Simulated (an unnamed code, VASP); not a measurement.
**ZnCl2 in two plane-wave programs**

Aim: how closely do two programs agree when they are given the same cell, functional and k mesh? The cell is generated by rule, not measured, and may not be a known phase. Of the first pair: The structure shown is the start of the unnamed-code relaxation below; VASP solves that cell, so the two are compared at the walk's first step.

Method: plane waves, with VASP 6.6.1 beside it; PBE with D3(BJ), in the unnamed code.

## Step 1: The starting structure

Symmetry: P-3m1, No. 164, trigonal system. The conventional cell has a = 3.740 Å, b = 3.740 Å, c = 5.900 Å, α = 90.00°, β = 90.00°, γ = 120.00°. Cl has 3 Zn at 2.55 Å nearest. Nearest to Zn lie 6 Cl at 2.55 Å. Farther neighbours and most contacts between anions are not listed.

## Step 2: unnamed code: relaxation, PBE with D3(BJ)

The unnamed code runs on its default PAW (the set named soft_2) files.

The two programs are compared at the cell with which this relaxation starts, whose forces are those of its first step.

Input file input.yaml:

```yaml
crystal:
  lattice:
    - [3.74, 0.0, 0.0]
    - [-1.87, 3.2389350102, 0.0]
    - [0.0, 0.0, 5.9]
  atoms:
    - { symbol: Cl, position: [0.3333333333, 0.6666666667, 0.0] }
    - { symbol: Zn, position: [0.0, 0.0, 0.2288135593] }
    - { symbol: Cl, position: [0.6666666667, 0.3333333333, 0.4576271186] }
kpoints:
  mp_grid: { grid: [8, 8, 4] }
scf:
  occupations: { method: fixed }
  max_iter: 120
hamiltonian:
  xc: pbe
  dispersion: d3bj
output: {}
relax:
  f_tol: 0.01
  max_steps: 40
  cell: { fix: [a, b, angles] }
```

On the command line:

```console
$ dft run input.yaml --threads 4 --pin off --max-ram 10240MiB --backend cpu --events-out ev --progress --plain --runs-dir out
```

Numbers of over 12 decimals in the logs are rounded to 6 here.

Output:

```text
Engine: dft, x86_64-unknown-linux-gnu
Pseudopotentials: kind: paw
Pseudopotential: Cl, paw, valence charge 7, recommended cutoff 420 eV (normal), Cl.paw
Pseudopotential: Zn, paw, valence charge 12, recommended cutoff 420 eV (normal), Zn.paw
Functional definition: PBE
  parameter kappa = 0.804
  parameter beta = 0.066725
  exchange = pbe_x(kappa = kappa, mu = beta*pi^2/3)
  correlation = pbe_c(beta = beta)
Crystal: 3 atoms, lattice volume = 71.470 Å³
Basis set: ecut = 420 eV, 1411 PW (Γ), exchange–correlation on 50×50×80 points (8 copies of the dense FFT grid, shifted against one another)
Bands: 17, of which v1, the nominal top of the filled ones, is band 13 counted from 1 (12 counted from 0)
Symmetry: 12 space group operations
Space group: P-3m1 (ITA 164), of the structure as read, at distance tolerance 4.1e-5 Å
k-points: 35 of 256
Non-local potential: Cl, projectors of the file, l = 0: 2, l = 1: 2, l = 2: 2
Non-local potential: Zn, projectors of the file, l = 0: 2, l = 1: 2, l = 2: 3, l = 3: 1
PAW form: soft (Blöchl's): semilocal exchange-correlation on the pseudo side does not see the compensation charge
PAW one-centre angular grid: Cl, 110 points (default); XC on 64 Gauss nodes
PAW one-centre angular grid: Zn, 590 points (default); XC on 64 Gauss nodes
Initial density: superposition of atomic densities (neutral atoms: chi_scale 0, normalization atom), corrected by the library's trained network
Initial wavefunctions: pseudopotential atomic-orbital guess
Functional: x = pbe(κ = 0.804, μ = 0.219515), c = pbe(β = 0.066725)
SCF iter   1: F=—  HF=-5481.842102 eV  |F-HF|=—  |Δ(HF+E_count)|=         —  Δρ=8.81e-4  dr2=8.62e-4  ethr=1.77e-3  ⟨swp⟩=4.9  Hψ=2887  notcnv=0  defer=66
preconditioner: auto → Resta (q_TF=auto, 2.305 Å⁻¹)  ε∞=4.4  [insulator: Δε(μ)=3.670 eV  Ē_g=12.195 eV  n_scr=22 (ndim 8)  ℏωp=22.4 eV  f_vac=0.117  ε∞_Penn≈4.4]
SCF iter   2: F=—  HF=-5481.841709 eV  |F-HF|=—  |Δ(HF+E_count)|=   3.93e-4  Δρ=4.25e-4  dr2=1.91e-4  ethr=3.31e-6  ⟨swp⟩=2.0  Hψ=1394  notcnv=0  defer=70
SCF iter   3: F=—  HF=-5481.841697 eV  |F-HF|=—  |Δ(HF+E_count)|=   1.19e-5  Δρ=2.64e-4  dr2=6.87e-5  ethr=7.35e-7  ⟨swp⟩=2.0  Hψ=976  notcnv=0  defer=67
SCF iter   4: F=—  HF=-5481.841713 eV  |F-HF|=—  |Δ(HF+E_count)|=   1.60e-5  Δρ=1.12e-4  dr2=8.41e-6  ethr=2.64e-7  ⟨swp⟩=2.0  Hψ=1003  notcnv=0  defer=23
SCF iter   5: F=—  HF=-5481.841712 eV  |F-HF|=—  |Δ(HF+E_count)|=   1.33e-6  Δρ=5.50e-5  dr2=2.64e-6  ethr=3.24e-8  ⟨swp⟩=2.0  Hψ=770  notcnv=0  defer=23
SCF iter   6: F=—  HF=-5481.841712 eV  |F-HF|=—  |Δ(HF+E_count)|=   7.76e-7  Δρ=1.54e-5  dr2=2.22e-7  ethr=1.01e-8  ⟨swp⟩=2.0  Hψ=1032  notcnv=0  defer=31
SCF iter   7: F=-5481.841712 eV  HF=-5481.841712 eV  |F-HF|=7.17e-9  |Δ(HF+E_count)|=   1.56e-8  Δρ=2.02e-6  dr2=4.60e-9  ethr=3.85e-10  ⟨swp⟩=4.0  Hψ=2058  notcnv=0
SCF 1 converged in 7 iterations: F = -5481.841712 eV  dr2 = 4.60e-9
  greatest PAW one-centre occupation: 0.990 electrons in one spin orbital (limit 2), on the Zn atom at site 1 (counted from 0), in its partial waves of l = 2
relax step   1: F+E_penalty+E_count = -5481.84171244 eV  Δ(F+E_penalty+E_count) = +0.000e0 eV  max|allowed force component| = 2.893e-1 eV/Å  Δτ_max = 0.0000 Å  P = -4.179 GPa  Ω = 71.470 Å³  fix = [a, b, alpha, beta, gamma]  reactions: a -5.163, b -5.163 GPa  (7 SCF iters, dr2 threshold 1.00e-7 eV, accepted)
[...]
relax step   3: F+E_penalty+E_count = -5481.86042175 eV  Δ(F+E_penalty+E_count) = -3.718e-3 eV  max|allowed force component| = 1.725e-2 eV/Å  Δτ_max = 0.0250 Å  P = -2.945 GPa  Ω = 69.655 Å³  energy of the carried Pulay correction = +4.563e-4 eV  fix = [a, b, alpha, beta, gamma]  reactions: a -4.288, b -4.288 GPa  (6 SCF iters, dr2 threshold 3.00e-7 eV, accepted)
[...]
relax step   4: F+E_penalty+E_count = -5481.86248331 eV  Δ(F+E_penalty+E_count) = -2.062e-3 eV  max|allowed force component| = 1.462e-2 eV/Å  Δτ_max = 0.0322 Å  P = -2.886 GPa  Ω = 67.980 Å³  energy of the carried Pulay correction = +8.877e-4 eV  fix = [a, b, alpha, beta, gamma]  reactions: a -4.326, b -4.326 GPa  (6 SCF iters, dr2 threshold 1.70e-7 eV, accepted)
[...]
relax step   5: F+E_penalty+E_count = -5481.86250527 eV  Δ(F+E_penalty+E_count) = -2.196e-5 eV  max|allowed force component| = 1.639e-3 eV/Å  Δτ_max = 0.0053 Å  P = -2.867 GPa  Ω = 68.191 Å³  energy of the carried Pulay correction = +8.329e-4 eV  fix = [a, b, alpha, beta, gamma]  reactions: a -4.299, b -4.299 GPa  (6 SCF iters, dr2 threshold 1.34e-8 eV, accepted)
[...]
relax step   6: F+E_penalty+E_count = -5481.86173787 eV  Δ(F+E_penalty+E_count) = +7.674e-4 eV  max|allowed force component| = 1.486e-3 eV/Å  Δτ_max = 0.0000 Å  P = -2.868 GPa  Ω = 68.191 Å³  fix = [a, b, alpha, beta, gamma]  reactions: a -4.298, b -4.298 GPa  stress off target by 8.30e-3 GPa on what of the cell is left free  SCF on the basis re-selected at this cell (its energy is not comparable with the rows above)  (6 SCF iters)
basis re-selected at this cell: Δ(F+E_penalty+E_count) = +7.674e-4 eV, ΔP = -0.002 GPa vs the last step (what re-selecting the basis moved, of the pressure what is left beyond the Pulay correction that the steps carried, after the strain that the cell walked since its last selection, with what the two solves' SCF thresholds leave and, on support functions, any second-order correction that the steps lacked; it is no m [...]
SCF converged after 6 iterations
Free energy (F): -5481.861738 eV
Harris-Foulkes:  -5481.861738 eV  (|F-HF|=2.82e-11)
Internal energy: -5481.861738 eV  (E = F + TS)
E sigma→0 (E₀):  -5481.861738 eV
Fermi energy:    2.522206 eV
--- Per-component energies (eV) ---
  E_band       = -56.147061
  E_kinetic    = 451.251536
  E_local      = -2723.492893  (includes V_loc(G=0)·N_el)
  E_nonlocal   = 676.646995
  E_hartree    = 1116.345521
  E_xc         = -349.047387
  E_vxc        = -292.973012  (∫ρ·V_xc dr)
  E_paw        = -3152.011574  (= ΣΔE_a)
  E_vpaw       = -400.270619  (= ΣTr[D̂ρ^β])
  E_aug_tail   = -0.000192  (compensation charges beyond the density's cutoff)
  E_ewald      = -1500.894920
  E_disp       = -0.658824  (pairwise vdW)
  E_smearing   = -0.000000  (= −TS)
  E_closure    = -0.000000  (closes the sum)
  Σ components = -5481.861738   (vs F -5481.861738, Δ=0.00e0)
--- Forces (eV/Å), atoms counted from 1 ---
  atom   1  Cl     0.00000000    -0.00000000     0.00148562
  atom   2  Zn     0.00000000     0.00000000     0.00000000
  atom   3  Cl     0.00000000     0.00000000    -0.00148562
  max |Σ_I F_I| component: 2.17e-19 eV/Å
--- Stress (GPa, compression-positive) ---
       -4.298157       0.000000      -0.000000
       -0.000000      -4.298157      -0.000000
       -0.000000      -0.000000      -0.008304
  P = ⅓ Tr σ = -2.8682 GPa (-28.682 kbar)
--- Relaxed structure (5 steps of the walk, 5 accepted, 1 SCFs on fresh bases) ---
  F+E_penalty+E_count = -5481.86173787 eV   max|allowed force component| = 1.486e-3 eV/Å   (the final SCF, on the basis selected at the relaxed cell)
  cell:  # Å, volume = 68.1909 Å³
    - [3.740000, 0, 0]
    - [-1.870000, 3.238935, 0]
    - [0, 0, 5.629272]
  atoms:
    - { symbol: Cl, position: [0.333333, 0.666667, -0.00198944] }
    - { symbol: Zn, position: [0, 0, 0.228814] }
    - { symbol: Cl, position: [0.666667, 0.333333, 0.459617] }
```

Wall time 11 s (4 threads of AMD EPYC 7571, shared host); peak memory 0.45 GiB.

## Step 3: VASP: single point, PBE with D3(BJ), start cell, pair 1

The same cell, functional and mesh now go to VASP, with its own data sets.

Lines of VASP's logs that name or quote its potential files are left out.

Input file INCAR:

```
SYSTEM = ZnCl2
PREC = Accurate
ENCUT = 400
EDIFF = 1E-06
NELM = 120
ISMEAR = 0
SIGMA = 0.01
LREAL = .FALSE.
ALGO = Normal
GGA = PE
IVDW = 12
NBANDS = 19
LORBIT = 11
LWAVE = .FALSE.
LCHARG = .FALSE.
ISIF = 2
LASPH = .TRUE.
GGA_COMPAT = .FALSE.
EFERMI = MIDGAP
```

Input file POSCAR:

```
ZnCl2
1.0
    3.7400000000      0.0000000000      0.0000000000
   -1.8700000000      3.2389350000      0.0000000000
    0.0000000000      0.0000000000      5.9000000000
Cl Zn
2 1
Direct
    0.3333333333      0.6666666667      0.0000000000
    0.6666666667      0.3333333333      0.4576271186
    0.0000000000      0.0000000000      0.2288135593
```

Input file KPOINTS:

```
Automatic mesh
0
Gamma
8 8 4
0 0 0
```

PAW data sets: Cl and Zn (PBE family, release 64).

On the command line:

```console
$ mpirun -np 1 vasp_std
```

Output:

```text
[banner, memory and clock lines left out]
running    1 mpi-ranks, on    1 nodes
 distrk:  each k-point on    1 cores,    1 groups
 distr:  one band on    1 cores,    1 groups

 POSCAR found type information on POSCAR ClZn
 POSCAR found :  2 types and       3 ions
 LDA part: xc-table for (Slater+PW92), standard interpolation
 POSCAR, INCAR and KPOINTS ok, starting setup
 FFT: planning ... GRIDC
 FFT: planning ... GRID_SOFT
 FFT: planning ... GRID
 WAVECAR not read
 entering main loop
       N       E                     dE             d eps       ncg     rms          rms(c)
DAV:   1     0.171130589577E+03    0.17113E+03   -0.10611E+04  1330   0.119E+03
DAV:   2     0.822762762307E+01   -0.16290E+03   -0.15607E+03  1496   0.277E+02
DAV:   3    -0.823081893157E+01   -0.16458E+02   -0.16373E+02  1548   0.949E+01
DAV:   4    -0.854099116470E+01   -0.31017E+00   -0.30986E+00  1729   0.142E+01
DAV:   5    -0.854538262687E+01   -0.43915E-02   -0.43909E-02  1633   0.159E+00    0.604E+00
DAV:   6    -0.798254102095E+01    0.56284E+00   -0.90041E-01  1709   0.371E+01    0.465E+00
DAV:   7    -0.794995714317E+01    0.32584E-01   -0.48552E-01  1553   0.517E+00    0.234E+00
DAV:   8    -0.794745072027E+01    0.25064E-02   -0.64886E-02  1745   0.385E+00    0.421E-01
DAV:   9    -0.794634136301E+01    0.11094E-02   -0.12196E-02  1610   0.300E+00    0.151E-01
DAV:  10    -0.794647182278E+01   -0.13046E-03   -0.18963E-03  1558   0.450E-01    0.746E-02
DAV:  11    -0.794653935023E+01   -0.67527E-04   -0.54555E-04  1689   0.519E-01    0.402E-02
DAV:  12    -0.794653260529E+01    0.67449E-05   -0.15834E-04  1769   0.200E-01    0.188E-02
DAV:  13    -0.794653419381E+01   -0.15885E-05   -0.19087E-05  1588   0.317E-02    0.712E-03
DAV:  14    -0.794653311763E+01    0.10762E-05   -0.17170E-06  1323   0.326E-02    0.690E-03
DAV:  15    -0.794653369068E+01   -0.57305E-06   -0.83890E-07  1118   0.850E-03
   1 F= -.85746787E+01 E0= -.85746787E+01  d E =0.000000E+00
```

From OUTCAR (step 3):

```text
ion  position               nearest neighbor table
   1  0.333  0.667  0.000-   3 2.55   3 2.55   3 2.55
   2  0.667  0.333  0.458-   3 2.55   3 2.55   3 2.55
   3  0.000  0.000  0.229-   1 2.55   2 2.55   2 2.55   1 2.55   2 2.55   1 2.55

  LATTYP: Found a hexagonal cell.
 ALAT       =     3.7400000000
 C/A-ratio  =     1.5775401070

 Subroutine GETGRP returns: Found 12 space group operations
 (whereof  6 operations were pure point group operations)

The static configuration has the point symmetry C_3v.
 The point group associated with its full space group is D_3d.

 Found     35 irreducible k-points:

   k-points           NKPTS =     35   k-points in BZ     NKDIM =     35   number of bands    NBANDS=     19

   dimension x,y,z NGX =    24 NGY =   24 NGZ =   40
   dimension x,y,z NGXF=    48 NGYF=   48 NGZF=   80

   ENCUT  =  400.0 eV  29.40 Ry    5.42 a.u.   6.10  6.10  9.62*2*pi/ulx,y,z

   NELECT =      26.0000    total number of electrons

 k-points in reciprocal lattice and weights: Automatic mesh
   0.00000000  0.00000000  0.00000000       0.004
   0.12500000  0.00000000  0.00000000       0.023
   0.25000000  0.00000000  0.00000000       0.023
   0.37500000  0.00000000  0.00000000       0.023
   0.50000000  0.00000000  0.00000000       0.012
   0.12500000  0.12500000  0.00000000       0.023
   0.25000000  0.12500000  0.00000000       0.047
   0.37500000  0.12500000  0.00000000       0.047
   0.25000000  0.25000000  0.00000000       0.023
[...]
0.25000000  0.25000000  0.50000000       0.023
   0.37500000  0.25000000  0.50000000       0.023

 average (electrostatic) potential at core
       1 -94.2734       2 -94.2734       3 -37.8127

 E-fermi :   1.1903

 k-point     1 :       0.0000    0.0000    0.0000
  band No.  band energies     occupation
    ...
      9      -1.1002      2.00000
     10      -1.1002      2.00000
     11      -0.8435      2.00000
     12      -0.8435      2.00000
     13      -0.6419      2.00000
     14       3.0226      0.00000
     15       5.7416      0.00000
     16       8.2998      0.00000
     17       8.2998      0.00000
     18       9.9929      0.00000
    ...

 k-point     2 :       0.1250    0.0000    0.0000
  band No.  band energies     occupation
    ...
      9      -1.6959      2.00000
     10      -1.3465      2.00000
     11      -1.1013      2.00000
     12      -0.7541      2.00000
     13      -0.6487      2.00000
     14       3.5370      0.00000
     15       6.2667      0.00000
     16       7.6059      0.00000
     17       8.5338      0.00000
     18      10.4087      0.00000
    ...

 k-point     3 :       0.2500    0.0000    0.0000
  band No.  band energies     occupation
    ...
      9      -2.5565      2.00000
     10      -1.7536      2.00000
     11      -1.7326      2.00000
     12      -0.7124      2.00000
     13      -0.6986      2.00000
     14       4.1578      0.00000
     15       6.6059      0.00000
     16       7.9249      0.00000
     17       8.9107      0.00000
     18       9.6521      0.00000
    ...

 Edisp (eV)   -0.62814

  Total      -2.37479    -2.37479    -1.05735     0.00000     0.00000     0.00000
  in kB     -53.23645   -53.23645   -23.70310     0.00000     0.00000     0.00000
  external pressure =      -43.39 kB  Pullay stress =        0.00 kB

  energy-cutoff  :      400.00
  volume of cell :       71.47
      direct lattice vectors                 reciprocal lattice vectors
     3.740000000  0.000000000  0.000000000     0.267379679  0.154371730  0.000000000
    -1.870000000  3.238935000  0.000000000     0.000000000  0.308743460  0.000000000
     0.000000000  0.000000000  5.900000000     0.000000000  0.000000000  0.169491525

 POSITION                                       TOTAL-FORCE (eV/Angst)
 -----------------------------------------------------------------------------------
     -0.00000      2.15929      0.00000         0.000000      0.000000      0.278040
      1.87000      1.07964      2.70000        -0.000000      0.000000     -0.278040
      0.00000      0.00000      1.35000        -0.000000      0.000000      0.000000
 -----------------------------------------------------------------------------------
    total drift:                                0.000000      0.000000      0.000546

  FREE ENERGIE OF THE ION-ELECTRON SYSTEM (eV)
  ---------------------------------------------------
  free  energy   TOTEN  =        -8.5746786540 eV

  energy  without entropy=       -8.5746786540  energy(sigma->0) =       -8.57467865

 total charge
# of ion       s       p       d       tot
------------------------------------------
    1        1.603   3.493   0.000   5.097
    2        1.603   3.493   0.000   5.097
    3        0.387   0.290   9.830  10.507
--------------------------------------------------
tot          3.594   7.277   9.830  20.700

[... 3 further parts left out ...]
```

The run ends at a pressure of -4.34 GPa, with forces up to 0.28 eV/Å.

## Step 4: Side by side

Known differences besides the potentials themselves: fixed occupations in the unnamed code, narrow Gaussian smearing in VASP; the cutoff is 420 eV in the unnamed code and 400 eV in VASP. Total energies have different zeros and are not compared.

Forces (eV/Å; atoms numbered as in POSCAR):

```tsv
atom	unnamed code x, y, z	VASP x, y, z
Cl1	0.000, 0.000, 0.289	0.000, 0.000, 0.278
Cl2	0.000, 0.000, -0.289	0.000, 0.000, -0.278
Zn3	0.000, 0.000, 0.000	0.000, 0.000, 0.000
```

The forces differ by 5.3 meV/Å r.m.s., which is 4.1 % of the r.m.s. force of 0.131 eV/Å (both taken over all components).

## Step 5: unnamed code: relaxation, PBE with D3(BJ)

This run makes the geometry at which the two programs are then compared. The cell compared in this pair holds 68.19 Å³, against 71.47 Å³ for the pair before.

The structure compared here is the end of the unnamed-code relaxation.

This is the run of step 2 again, met here at its other cell.

## Step 6: VASP: single point, PBE with D3(BJ), cell relaxed in part, pair 2

The same cell, functional and mesh now go to VASP, with its own data sets.

INCAR, as its differences from that of step 3:

```diff
@@ -2,3 +2,3 @@
 PREC = Accurate
-ENCUT = 400
+ENCUT = 500
 EDIFF = 1E-06
```

Input file POSCAR:

```
ZnCl2
1.0
    3.7400000000      0.0000000000      0.0000000000
   -1.8700000000      3.2389350102      0.0000000000
    0.0000000000      0.0000000000      5.6292724974
Cl Zn
2 1
Direct
    0.3333333333      0.6666666667      0.9980105595
    0.6666666667      0.3333333333      0.4596165591
    0.0000000000      0.0000000000      0.2288135593
```

KPOINTS is that of step 3.

On the command line:

```console
$ mpirun -np 1 vasp_std
```

Output:

```text
[... set-up lines as in an earlier step ...]
 entering main loop
       N       E                     dE             d eps       ncg     rms          rms(c)
DAV:   1     0.195460217463E+03    0.19546E+03   -0.12150E+04  1330   0.143E+03
DAV:   2     0.103248592021E+02   -0.18514E+03   -0.17725E+03  1544   0.314E+02
DAV:   3    -0.813266151098E+01   -0.18458E+02   -0.18360E+02  1502   0.102E+02
DAV:   4    -0.850863582489E+01   -0.37597E+00   -0.37555E+00  1686   0.158E+01
[...]
DAV:  12    -0.793653367313E+01    0.10500E-04   -0.17398E-04  1785   0.237E-01    0.182E-02
DAV:  13    -0.793653539311E+01   -0.17200E-05   -0.21968E-05  1562   0.335E-02    0.695E-03
DAV:  14    -0.793653452713E+01    0.86598E-06   -0.16529E-06  1319   0.296E-02
   1 F= -.85952231E+01 E0= -.85952231E+01  d E =0.000000E+00
```

OUTCAR, selected parts (step 6):

```text
 Edisp (eV)   -0.65869

  Total      -1.81962    -1.81962     0.00148    -0.00000     0.00000     0.00000
  in kB     -42.75282   -42.75282     0.03487    -0.00000     0.00000     0.00000
  external pressure =      -28.49 kB  Pullay stress =        0.00 kB

 POSITION                                       TOTAL-FORCE (eV/Angst)
 -----------------------------------------------------------------------------------
     -0.00000      2.15929      5.61807        -0.000000      0.000000     -0.009339
      1.87000      1.07965      2.58731         0.000000     -0.000000      0.009339
      0.00000      0.00000      1.28805        -0.000000      0.000000     -0.000000
 -----------------------------------------------------------------------------------
    total drift:                               -0.000000     -0.000000      0.000108

  FREE ENERGIE OF THE ION-ELECTRON SYSTEM (eV)
  ---------------------------------------------------
  free  energy   TOTEN  =        -8.5952230587 eV

  energy  without entropy=       -8.5952230587  energy(sigma->0) =       -8.59522306

[... 1 part as in an earlier step ...]

[... 2 further parts left out ...]
[key lines of the parts left out:]
E-fermi :   1.6664
```

The run ends at a pressure of -2.85 GPa, with forces up to 0.0093 eV/Å.

## Step 7: Comparison

What differs besides the data sets and the points named for the pairs above, as far as they apply: the cutoff is 420 eV in the unnamed code and 500 eV in VASP; the unnamed code's pressure holds a Pulay correction, VASP's none. Total energies have different zeros and are not compared.

Compared:

```tsv
quantity	unnamed code	VASP	difference
pressure (GPa)	-2.87	-2.85	-0.02
gap on the k mesh (eV)	3.584	3.586	-0.002
```

The largest component of a force difference here is 11 meV/Å. A gap on the mesh is an upper bound, since the band edges may lie between its points.

## Step 8: What came out

```json
{"r.m.s. force difference (single point, PBE with D3(BJ), start cell, pair 1)": "5.3 meV/Å", "difference in gap on the k mesh (single point, PBE with D3(BJ), cell relaxed in part, pair 2)": "-0.0020 eV"}
```

In words: The r.m.s. force difference is 5.3 meV/Å (single point, PBE with D3(BJ), start cell, pair 1), within the 12 meV/Å picked in this series as the mark of a large difference. Such differences can come from data sets, numerical settings and the points named under the comparisons, not from the functional's error against experiment.

[Lines on the potential files, build, host, timing and source positions are cut from VASP's logs without a mark.]

[Logs are printed without paths, hosts, clocks, repeated set-up lines and the standing remarks that a program may print on its own settings, such as how far it seeks lower states.]

[Hosts, paths, dates, database ids (printed as entryN), source tags and the programs' standing remarks are cut or masked in the printed files.]

[VASP runs that did not converge can be left out without a line of their own.]
